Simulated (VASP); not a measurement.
OSZICAR of a VASP run on CaF₂ (fluorite):

OSZICAR:
```
       N       E                     dE             d eps       ncg     rms          rms(c)
DAV:   1     0.237623013891E+03    0.23762E+03   -0.15408E+04   640   0.176E+03
DAV:   2    -0.847307768306E+01   -0.24610E+03   -0.24186E+03   800   0.422E+02
DAV:   3    -0.181833372393E+02   -0.97103E+01   -0.97023E+01   776   0.938E+01
DAV:   4    -0.185126113068E+02   -0.32927E+00   -0.32920E+00  1048   0.130E+01
DAV:   5    -0.185146880237E+02   -0.20767E-02   -0.20767E-02   768   0.111E+00    0.798E+00
DAV:   6    -0.171953112808E+02    0.13194E+01   -0.68983E+00   664   0.193E+01    0.302E+00
DAV:   7    -0.171965002883E+02   -0.11890E-02   -0.18046E-01   840   0.392E+00    0.164E+00
DAV:   8    -0.172133401743E+02   -0.16840E-01   -0.34558E-02   800   0.234E+00    0.191E-01
DAV:   9    -0.172170714983E+02   -0.37313E-02   -0.69239E-03   808   0.700E-01    0.127E-01
DAV:  10    -0.172178775525E+02   -0.80605E-03   -0.11522E-03   832   0.257E-01    0.442E-02
DAV:  11    -0.172178907875E+02   -0.13235E-04   -0.13726E-04   720   0.122E-01    0.125E-02
DAV:  12    -0.172178968988E+02   -0.61113E-05   -0.20924E-05   864   0.438E-02    0.249E-03
DAV:  13    -0.172178973303E+02   -0.43147E-06   -0.15265E-06   664   0.120E-02
   1 F= -.12495110E+02 E0= -.12495110E+02  d E =-.124951E+02
       N       E                     dE             d eps       ncg     rms          rms(c)
DAV:   1    -0.195983368103E+02   -0.23804E+01   -0.67432E+01   744   0.865E+01    0.131E+01
DAV:   2    -0.170178585449E+02    0.25805E+01   -0.11388E+01   640   0.290E+01    0.352E+00
DAV:   3    -0.167705554819E+02    0.24730E+00   -0.55171E-01   960   0.916E+00    0.132E+00
DAV:   4    -0.167442327481E+02    0.26323E-01   -0.24157E-01  1064   0.417E+00    0.453E-01
DAV:   5    -0.167454398632E+02   -0.12071E-02   -0.32261E-03   744   0.623E-01    0.407E-01
DAV:   6    -0.167527156859E+02   -0.72758E-02   -0.10893E-02  1072   0.646E-01    0.136E-01
DAV:   7    -0.167528199429E+02   -0.10426E-03   -0.58629E-04   824   0.301E-01    0.353E-02
DAV:   8    -0.167528612606E+02   -0.41318E-04   -0.70593E-05   888   0.966E-02    0.549E-03
DAV:   9    -0.167528620316E+02   -0.77099E-06   -0.26893E-06   696   0.152E-02
   2 F= -.12544150E+02 E0= -.12544150E+02  d E =-.490404E-01
       N       E                     dE             d eps       ncg     rms          rms(c)
DAV:   1    -0.173823407477E+02   -0.62948E+00   -0.98973E+00   776   0.337E+01    0.484E+00
DAV:   2    -0.170235593668E+02    0.35878E+00   -0.15866E+00   696   0.108E+01    0.134E+00
DAV:   3    -0.169842064620E+02    0.39353E-01   -0.69732E-02   936   0.335E+00    0.533E-01
DAV:   4    -0.169796746440E+02    0.45318E-02   -0.52989E-02  1008   0.181E+00    0.220E-01
DAV:   5    -0.169797622620E+02   -0.87618E-04   -0.62537E-04   728   0.269E-01    0.210E-01
DAV:   6    -0.169807148214E+02   -0.95256E-03   -0.81821E-04  1064   0.254E-01    0.878E-02
DAV:   7    -0.169807937074E+02   -0.78886E-04   -0.25670E-04   976   0.196E-01    0.184E-02
DAV:   8    -0.169807957186E+02   -0.20111E-05   -0.86944E-06   696   0.355E-02    0.668E-03
DAV:   9    -0.169807950367E+02    0.68193E-06   -0.12475E-06   640   0.141E-02
   3 F= -.12580256E+02 E0= -.12580256E+02  d E =-.851464E-01
```

### Question
Which electronic solver shows in the log?

### Answer
It is blocked Davidson (ALGO = Normal, or the opening steps of other solvers). The INCAR had ALGO = Normal.

### Question
Can the final energy be trusted as converged?

### Answer
Self-consistency was reached. It stopped with EDIFF = 1E-6, NELM = 100, NSW = 40 and EDIFFG = -0.02 after 3 ionic steps (PBE GGA, plane waves, VASP's PBE PAW potentials (set 64)). Energy and stress use the plane-wave basis of the starting cell.

The compound is CaF2 in the fluorite structure. This run relaxes it under an external pressure of 20 GPa. Symmetry was kept, so distortions that lower it aren't found.
